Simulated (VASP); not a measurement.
# VAs (F-43m) in VASP: single point with PBE

Aim: the single point of VAs with PBE.

Program: VASP 6.6.1. These are calculated values, not measurements. Logs are shortened: lines on timing, memory, paths and dates and some standing lists are left out, and cuts for length are marked.

**1. The cell of the first run**

The structure is cubic, space group F-43m (No. 216). The conventional cell has a = 5.523 Å, b = 5.523 Å, c = 5.523 Å, α = 90.00°, β = 90.00°, γ = 90.00°. V (site symmetry -43m) has 4 As at 2.39 Å within 3.2 Å. As (site symmetry -43m) has 4 V at 2.39 Å within 3.2 Å.

**2. Single point, PBE, collinear spin, ferromagnetic start**

Input file INCAR:

```
SYSTEM = VAs
ALGO = Normal ; EDIFF = 1E-6
ENCUT = 500 ; GGA = PE
GGA_COMPAT = .False. ; ISIF = 2
ISMEAR = 0 ; ISPIN = 2
LASPH = .True. ; LCHARG = .False.
LMAXMIX = 4 ; LORBIT = 11
LREAL = .False. ; LWAVE = .False.
MAGMOM = 1.7 0 ; NBANDS = 20
NELM = 200 ; PREC = Accurate
SIGMA = 0.0849
```

Input file KPOINTS:

```
k-points
0
Gamma
  6 6 6
  0 0 0
```

Input file POSCAR:

```
VAs
1.0
    0.0000000000      2.7614547800      2.7614547800
    2.7614547800      0.0000000000      2.7614547800
    2.7614547800      2.7614547800      0.0000000000
V As
1 1
Direct
    0.0000000000      0.0000000000      0.0000000000
    0.2500000000      0.2500000000      0.2500000000
```

Potentials or basis: VASP PAW PBE potentials, release 64 (V_sv, As).

Launch:

```sh
$ cat potpaw_PBE.64/V_sv/POTCAR potpaw_PBE.64/As/POTCAR > POTCAR
$ mpirun -np 1 vasp_std > vasp.out
```

OUTCAR:

```text
SYSTEM = VAs
   EDIFF = 1E-6
   ENCUT = 500
   GGA = PE
   ISIF = 2
   ISMEAR = 0
   ISPIN = 2
   LASPH = .True.
   LORBIT = 11
   LREAL = .False.
   NELM = 200
   PREC = Accurate

 ion  position               nearest neighbor table
   1  0.000  0.000  0.000-   2 2.39   2 2.39   2 2.39   2 2.39
   2  0.250  0.250  0.250-   1 2.39   1 2.39   1 2.39   1 2.39

  LATTYP: Found a face centered cubic cell.
 ALAT       =     5.5229095600

  Lattice vectors:

 A1 = (   0.0000000000,   2.7614547800,   2.7614547800)
 A2 = (   2.7614547800,   0.0000000000,   2.7614547800)
 A3 = (   2.7614547800,   2.7614547800,   0.0000000000)

Analysis of symmetry for initial positions (statically):
=====================================================================
 Subroutine PRICEL returns:
 Original cell was already a primitive cell.

 Routine SETGRP: Setting up the symmetry group for a
 face centered cubic supercell.

 Subroutine GETGRP returns: Found 24 space group operations
 (whereof 24 operations were pure point group operations)
 out of a pool of 48 trial point group operations.

The static configuration has the point symmetry T_d .

Analysis of symmetry for dynamics (positions and initial velocities):
=====================================================================
 Subroutine PRICEL returns:
 Original cell was already a primitive cell.

 Routine SETGRP: Setting up the symmetry group for a
 face centered cubic supercell.

 Subroutine GETGRP returns: Found 24 space group operations
 (whereof 24 operations were pure point group operations)
 out of a pool of 48 trial point group operations.

The dynamic configuration has the point symmetry T_d .

Analysis of structural, dynamic, and magnetic symmetry:
=====================================================================
 Subroutine PRICEL returns:
 Original cell was already a primitive cell.

 Routine SETGRP: Setting up the symmetry group for a
 face centered cubic supercell.

 Subroutine GETGRP returns: Found 24 space group operations
 (whereof 24 operations were pure point group operations)
 out of a pool of 48 trial point group operations.

The overall configuration has the point symmetry T_d .

 Subroutine INISYM returns: Found 24 space group operations
 (whereof 24 operations are pure point group operations),
 and found     1 'primitive' translations

----------------------------------------------------------------------------------------

                                     Primitive cell

  volume of cell :      42.1157

  direct lattice vectors                    reciprocal lattice vectors
     0.000000000  2.761454780  2.761454780    -0.181063983  0.181063983  0.181063983
     2.761454780  0.000000000  2.761454780     0.181063983 -0.181063983  0.181063983
     2.761454780  2.761454780  0.000000000     0.181063983  0.181063983 -0.181063983

  length of vectors
     3.905286802  3.905286802  3.905286802     0.313612017  0.313612017  0.313612017

  position of ions in fractional coordinates (direct lattice)
     0.000000000  0.000000000  0.000000000
     0.250000000  0.250000000  0.250000000

  ion indices of the primitive-cell ions
   primitive index   ion index
                 1           1
                 2           2

----------------------------------------------------------------------------------------

 KPOINTS: k-points

Automatic generation of k-mesh.
 Grid dimensions read from file:
 generate k-points for:    6    6    6

 Generating k-lattice:

  Cartesian coordinates                     Fractional coordinates (reciprocal lattice)
    -0.030177330  0.030177330  0.030177330     0.166666667  0.000000000  0.000000000
     0.030177330 -0.030177330  0.030177330     0.000000000  0.166666667  0.000000000
     0.030177330  0.030177330 -0.030177330     0.000000000  0.000000000  0.166666667

  Length of vectors
     0.052268670  0.052268670  0.052268670

  Shift w.r.t. Gamma in fractional coordinates (k-lattice)
     0.000000000  0.000000000  0.000000000

 Subroutine IBZKPT returns following result:
 ===========================================

 Found     16 irreducible k-points:

 Following reciprocal coordinates:
            Coordinates               Weight
  0.000000  0.000000  0.000000      1.000000
  0.166667  0.000000  0.000000      8.000000
  0.333333  0.000000  0.000000      8.000000
  0.500000  0.000000  0.000000      4.000000
  0.166667  0.166667  0.000000      6.000000
  0.333333  0.166667  0.000000     24.000000
[... 8 lines left out ...]
 -0.333333  0.333333  0.166667     24.000000
 -0.333333  0.500000  0.166667     12.000000
   k-points           NKPTS =     16   k-points in BZ     NKDIM =     16   number of bands    NBANDS=     20
   number of dos      NEDOS =    301   number of ions     NIONS =      2
   total plane-waves  NPLWV =  21952
   dimension x,y,z NGX =    28 NGY =   28 NGZ =   28
   dimension x,y,z NGXF=    56 NGYF=   56 NGZF=   56
   ions per type =               1   1
   NGX,Y,Z   is equivalent  to a cutoff of  11.92, 11.92, 11.92 a.u.
   NGXF,Y,Z  is equivalent  to a cutoff of  23.84, 23.84, 23.84 a.u.
 SYSTEM =  VAs
   PREC   = accura    normal or accurate (medium, high low for compatibility)
   ISTART =      0    job   : 0-new  1-cont  2-samecut
   ICHARG =      2    charge: 1-file 2-atom 10-const
   ISPIN  =      2    spin polarized calculation?
   LNONCOLLINEAR =      F non collinear calculations
   LSORBIT =      F    spin-orbit coupling
   LASPH  =      T    aspherical Exc in radial PAW
   ENCUT  =  500.0 eV  36.75 Ry    6.06 a.u.   7.12  7.12  7.12*2*pi/ulx,y,z
   NELM   =    200;   NELMIN=  2; NELMDL= -5     # of ELM steps
   EDIFF  = 0.1E-05   stopping-criterion for ELM
   LREAL  =      F    real-space projection
   EDIFFG = 0.1E-04   stopping-criterion for IOM
   NSW    =      0    number of steps for IOM
   IBRION =     -1    ionic relax: 0-MD 1-quasi-New 2-CG
   NFREE  =      0    steps in history (QN), initial steepest desc. (CG)
   ISIF   =      2    stress and relaxation
   ISYM   =      2    0-nonsym 1-usesym 2-fastsym
   POTIM  = 0.5000    time-step for ionic-motion
   TEBEG  =    0.0;   TEEND  =   0.0 temperature during run
   PSTRESS=    0.0 pullay stress
   NELECT =      18.0000    total number of electrons
   NUPDOWN=      -1.0000    fix difference up-down
   EMIN   =  10.00;   EMAX   =-10.00  energy-range for DOS
   EFERMI =   0.00;   METHOD = LEGACY
   ISMEAR =     0;   SIGMA  =   0.08  broadening in eV -4-tet -1-fermi 0-gaus
   EFERMI_NEDOS =   21; number of points for ismear=-14 and -15
   IALGO  =     38    algorithm
   IMIX   =      4    mixing-type and parameters
     AMIX     =   0.40;   BMIX     =  1.00
     AMIX_MAG =   1.60;   BMIX_MAG =  1.00
  volume/ion in A,a.u.               =      21.06       142.11
  Fermi-wavevector in a.u.,A,eV,Ry     =   1.233155  2.330325 20.689995  1.520672
  Thomas-Fermi vector in A             =   2.367897
   LORBIT       =     11    0 simple, 1 ext, 2 COOP (PROOUT), +10 PAW based schemes
   GGA     = PE    functional components
   LHFCALC =     F    Hartree Fock is set to
   AEXX    =    0.0000 exact exchange contribution
   IVDW    =     0    specifies the selected vdW correction
   LEPSILON=     F    determine dielectric tensor
   LRPA    =     F    only Hartree local field effects (RPA)
 spin polarized calculation
 Gauss-broadening in eV      SIGMA  =   0.08
  energy-cutoff  :      500.00
  volume of cell :       42.12
 maximum number of plane-waves:      1090
   NGX = 15   NGY = 15   NGZ = 15

 number of electron      18.0000006 magnetization       1.9911256

 Free energy of the ion-electron system (eV)
  ---------------------------------------------------
  ext. energy  EPLUGINS =         0.00000000
  ---------------------------------------------------
  free energy    TOTEN  =       -13.29520361 eV

  energy without entropy =      -13.29248234  energy(sigma->0) =      -13.29384297

 E-fermi :   4.9698     XC(G=0):  -9.9947

 val. band max:        4.9303092410   @ k =   0.5000   0.5000   0.0000
 cond. band min:       5.0137379589   @ k =   0.5000   0.5000   0.0000
 fundamental gap:      0.0834287179
 Fermi energy:         4.9698291932

 spin component 1

 k-point     1 :       0.0000    0.0000    0.0000
  band No.  band energies     occupation
      1     -59.7451      1.00000
      2     -33.6321      1.00000
      3     -33.6321      1.00000
      4     -33.6321      1.00000
      5      -6.6689      1.00000
      6       2.3175      1.00000
[... 12 lines left out ...]
     19      18.1583      0.00000
     20      18.1583      0.00000

 k-point     2 :       0.1667    0.0000    0.0000
  band No.  band energies     occupation
      1     -59.7447      1.00000
      2     -33.6381      1.00000
      3     -33.6330      1.00000
      4     -33.6330      1.00000
      5      -6.4111      1.00000
      6       1.8513      1.00000
[... 12 lines left out ...]
     19      16.7252      0.00000
     20      17.1801      0.00000

 k-point     3 :       0.3333    0.0000    0.0000
  band No.  band energies     occupation
      1     -59.7439      1.00000
      2     -33.6503      1.00000
      3     -33.6349      1.00000
      4     -33.6349      1.00000
      5      -5.8157      1.00000
      6       1.0091      1.00000
[... 12 lines left out ...]
     19      17.5635      0.00000
     20      17.5637      0.00000

 k-point     4 :       0.5000    0.0000    0.0000
  band No.  band energies     occupation
      1     -59.7434      1.00000
      2     -33.6564      1.00000
      3     -33.6359      1.00000
      4     -33.6359      1.00000
      5      -5.4597      1.00000
      6       0.5832      1.00000
[... 242 lines left out ...]
     19      19.7589      0.00000
     20      20.8384      0.00000

 k-point    15 :      -0.3333    0.3333    0.1667
  band No.  band energies     occupation
      1     -59.7430      1.00000
      2     -33.6528      1.00000
      3     -33.6441      1.00000
      4     -33.6392      1.00000
      5      -5.1573      1.00000
      6       1.2287      1.00000
[... 12 lines left out ...]
     19      19.0132      0.00000
     20      20.9576      0.00000

 k-point    16 :      -0.3333    0.5000    0.1667
  band No.  band energies     occupation
      1     -59.7429      1.00000
      2     -33.6536      1.00000
      3     -33.6438      1.00000
      4     -33.6413      1.00000
      5      -5.0468      1.00000
      6       0.9562      1.00000
[... 12 lines left out ...]
     19      20.6223      0.00000
     20      20.6787      0.00000
 Fermi energy:         4.9698291932

 spin component 2

 k-point     1 :       0.0000    0.0000    0.0000
  band No.  band energies     occupation
      1     -57.8758      1.00000
      2     -31.7772      1.00000
      3     -31.7771      1.00000
      4     -31.7771      1.00000
      5      -6.6446      1.00000
      6       2.9454      1.00000
[... 12 lines left out ...]
     19      18.6838      0.00000
     20      18.6838      0.00000

 k-point     2 :       0.1667    0.0000    0.0000
  band No.  band energies     occupation
      1     -57.8754      1.00000
      2     -31.7841      1.00000
      3     -31.7782      1.00000
      4     -31.7782      1.00000
      5      -6.3987      1.00000
      6       2.3643      1.00000
[... 12 lines left out ...]
     19      17.2674      0.00000
     20      17.6819      0.00000

 k-point     3 :       0.3333    0.0000    0.0000
  band No.  band energies     occupation
      1     -57.8745      1.00000
      2     -31.7984      1.00000
      3     -31.7805      1.00000
      4     -31.7805      1.00000
      5      -5.8349      1.00000
      6       1.3494      1.00000
[... 12 lines left out ...]
     19      18.0306      0.00000
     20      18.0914      0.00000

 k-point     4 :       0.5000    0.0000    0.0000
  band No.  band energies     occupation
      1     -57.8740      1.00000
      2     -31.8054      1.00000
      3     -31.7816      1.00000
      4     -31.7816      1.00000
      5      -5.5015      1.00000
      6       0.8528      1.00000
[... 245 lines left out ...]
 k-point    15 :      -0.3333    0.3333    0.1667
  band No.  band energies     occupation
      1     -57.8736      1.00000
      2     -31.8014      1.00000
      3     -31.7909      1.00000
      4     -31.7854      1.00000
      5      -5.2163      1.00000
      6       1.5479      1.00000
[... 12 lines left out ...]
     19      19.4395      0.00000
     20      21.2191      0.00000

 k-point    16 :      -0.3333    0.5000    0.1667
  band No.  band energies     occupation
      1     -57.8734      1.00000
      2     -31.8023      1.00000
      3     -31.7906      1.00000
      4     -31.7877      1.00000
      5      -5.1127      1.00000
      6       1.3533      1.00000
[... 12 lines left out ...]
     19      20.9437      0.00000
     20      21.1237      0.00000

------------------------ aborting loop because EDIFF is reached ----------------------------------------

  FORCE on cell =-STRESS in cart. coord.  units (eV):
  Direction    XX          YY          ZZ          XY          YZ          ZX
  --------------------------------------------------------------------------------------
  -------------------------------------------------------------------------------------
  Total        1.9781201      1.9781201      1.9781201      0.0000000      0.0000000      0.0000000
  in kB       75.2522410     75.2522410     75.2522410      0.0000000      0.0000000      0.0000000
  external PRESSURE =      75.2522410 kB  Pullay stress =       0.0000000 kB

 VOLUME and BASIS-vectors are now :
 -----------------------------------------------------------------------------
  energy-cutoff  :      500.00
  volume of cell :       42.12
      direct lattice vectors                 reciprocal lattice vectors
     0.000000000  2.761454780  2.761454780    -0.181063983  0.181063983  0.181063983
     2.761454780  0.000000000  2.761454780     0.181063983 -0.181063983  0.181063983
     2.761454780  2.761454780  0.000000000     0.181063983  0.181063983 -0.181063983

 POSITION                                       TOTAL-FORCE (eV/Angst)
 -----------------------------------------------------------------------------------
      0.00000      0.00000      0.00000         0.000000      0.000000      0.000000
      1.38073      1.38073      1.38073        -0.000000     -0.000000     -0.000000
 -----------------------------------------------------------------------------------
    total drift:                               -0.000000     -0.000000     -0.000000

  FREE ENERGIE OF THE ION-ELECTRON SYSTEM (eV)
  ---------------------------------------------------
  free  energy   TOTEN  =       -13.2952036099 eV

  energy  without entropy=      -13.2924823381  energy(sigma->0) =      -13.29384297

 total charge

# of ion       s       p       d       tot
------------------------------------------
    1        2.250   6.154   3.144  11.547
    2        1.221   1.703   0.042   2.966
--------------------------------------------------
tot          3.470   7.857   3.186  14.513

 magnetization (x)

# of ion       s       p       d       tot
------------------------------------------
    1        0.017   0.005   1.888   1.910
    2       -0.017  -0.140   0.030  -0.127
--------------------------------------------------
tot         -0.001  -0.135   1.919   1.783
```

Run time: 33 s. Hardware: 1 thread of Intel Xeon 8481C, shared host; peak memory 0.18 GiB.

What came out:

```yaml
Free_energy: -13.2952 eV
Pressure: 7.5 GPa
Band_gap_on_the_k_mesh: 0.08 eV
Net_moment: 1.99 μB per cell
Site_moments: V +1.91; As -0.13 μB
Valence_electrons_inside_the_program's_atomic_spheres: V 11.55; As 2.97
```

Caveat: the cell stands under pressure.
